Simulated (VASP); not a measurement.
Computed with PBE0 hybrid, VASP's PBE PAW potentials (set 64) (plane waves; VASP).

Input for VASP

INCAR:
```
LREAL=F
PREC=Accurate
SYSTEM=HgS
ENCUT=520
AEXX=0.25
HFRCUT=-1
LWAVE=F
GGA=PE
LASPH=T   ! aspherical one-centre terms
LCHARG=F
LHFCALC=T
ALGO=Normal   ! blocked Davidson
NELM=60
LMAXMIX=6   ! l cut-off of mixed one-centre charges
ISIF=2   ! forces and stress, cell fixed
EDIFF=1E-6   ! SCF stop (eV)
ISYM=3
SIGMA=0.05
PRECFOCK=Fast
ISMEAR=0   ! Gaussian
```

### KPOINTS
```
Automatic mesh
0
Gamma
6 6 6
0 0 0
```

POSCAR:
```
HgS
1.0
  0.0000000000   3.0002722796   3.0002722796
  3.0002722796   0.0000000000   3.0002722796
  3.0002722796   3.0002722796   0.0000000000
Hg S
1 1
Direct
  0.0000000000   0.0000000000   0.0000000000
  0.2500000000   0.2500000000   0.2500000000
```

### KPOINTS_OPT
```
named points and PBE's band edges
8
Reciprocal
  0.000000   0.000000   0.000000 1 ! GAMMA
 -0.500000  -0.500000   0.000000 1 ! X
  0.000000   0.000000   0.500000 1 ! L
 -0.500000  -0.250000   0.250000 1 ! W
 -0.375000   0.000000   0.375000 1 ! K
 -0.375000  -0.375000   0.250000 1 ! U
 -0.464290  -0.232140   0.267860 1 ! near an edge
 -0.464290  -0.464290   0.000000 1 ! near an edge
```

POTCAR, in this order: Hg S (PBE.64 set). Program: vasp_std. Read from the step before: WAVECAR.

Unless said otherwise, spin-orbit coupling is left out, though it shifts the bands of the heavy elements here.

Q: Estimate the energy per atom (σ→0), pressure, band gap (over the mesh, the named points and PBE's band edges).

A: 
```yaml
energy per atom (σ→0): -3.206 eV/atom
band gap (over the mesh, the named points and PBE's band edges): 0.89 eV
pressure: -2.09 GPa
```

### OSZICAR
```
...
DAV:   4    -0.641146560765E+01    0.40562E-03   -0.74433E-04   461   0.270E-01    0.487E-01
DAV:   5    -0.641139426540E+01    0.71342E-04   -0.15449E-04   441   0.109E-01    0.295E-01
DAV:   6    -0.641137812336E+01    0.16142E-04   -0.25954E-05   441   0.482E-02    0.178E-01
DAV:   7    -0.641137026288E+01    0.78605E-05   -0.47265E-06   441   0.219E-02    0.106E-01
DAV:   8    -0.641136788737E+01    0.23755E-05   -0.25988E-06   431   0.136E-02    0.643E-02
DAV:   9    -0.641136753995E+01    0.34742E-06   -0.81997E-07   293   0.770E-03
   1 F= -.64113675E+01 E0= -.64113675E+01  d E =-.650088E-12
       N       E                     dE             ncg
```

The compound is HgS in the zinc blende structure, metacinnabar; cinnabar is the stable form. It was relaxed first with PBE, which changed the volume by +8 %; the PBE0 run keeps that cell, so its pressure isn't zero.
